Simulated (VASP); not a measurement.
Here is the system:

```xyz
6
Lattice="3.7341 0.0000 0.0000 0.0000 3.7341 0.0000 0.0000 0.0000 6.1625" Properties=species:S:1:pos:R:3 pbc="T T T"
Bi     3.7341     1.8671     4.8648
Bi     1.8671     0.0000     1.2978
O      3.7341     3.7341     0.0000
O      1.8671     1.8671     0.0000
F      1.8671     0.0000     4.0047
F      0.0000     1.8671     2.1578
```

All values below come from PBEsol GGA, VASP's PBE PAW potentials (set 64) (plane waves; VASP). Settings: 520 eV cut-off, 7×7×4 Γ-centred mesh, tetrahedra with Blöchl corrections, potentials Bi_d O F.

Unless said otherwise, spin-orbit coupling is left out, though it shifts the bands of the heavy elements here.

Problem. Tabulate the total density of states (states/eV per cell) against energy (eV; zero at the valence-band maximum or, without a gap, the Fermi level).

Solution. 
(E (eV), DOS (states/eV)): (-9.99, 0.00); (-9.75, 6.26); (-9.40, 2.55); (-9.16, 0.62); (-8.92, 0.86); (-8.56, 1.17); (-8.32, 0.82); (-8.09, 0.77); (-7.73, 0.72); (-7.49, 0.60); (-7.14, 0.64); (-6.90, 0.12); (-6.66, 0.00); (-6.30, 0.00); (-6.07, 0.00); (-5.83, 0.00); (-5.47, 0.00); (-5.23, 0.00); (-4.99, 3.69); (-4.64, 4.74); (-4.40, 2.85); (-4.16, 2.89); (-3.81, 2.67); (-3.57, 4.53); (-3.21, 6.36); (-2.97, 3.35); (-2.73, 7.22); (-2.38, 6.79); (-2.14, 9.38); (-1.90, 7.90); (-1.55, 3.53); (-1.31, 4.59); (-1.07, 3.15); (-0.71, 5.12); (-0.48, 5.29); (-0.24, 2.91); (0.12, 0.00); (0.36, 0.00); (0.71, 0.00); (0.95, 0.00); (1.19, 0.00); (1.55, 0.00); (1.78, 0.00); (2.02, 0.00); (2.38, 0.00); (2.62, 0.00); (2.86, 0.00); (3.21, 0.00); (3.45, 0.06); (3.69, 0.23); (4.04, 6.99); (4.28, 1.78); (4.64, 3.32); (4.88, 2.08); (5.12, 1.51); (5.47, 1.44); (5.71, 2.07); (5.95, 4.10); (6.30, 7.75); (6.54, 4.08)
Within 2 eV below the valence-band maximum the largest weight inside VASP's projection spheres is O p, then F p.

The structure comes from a computed database's BiOF entry (P4/nmm); how it stands against other phases isn't given here. It was relaxed first.
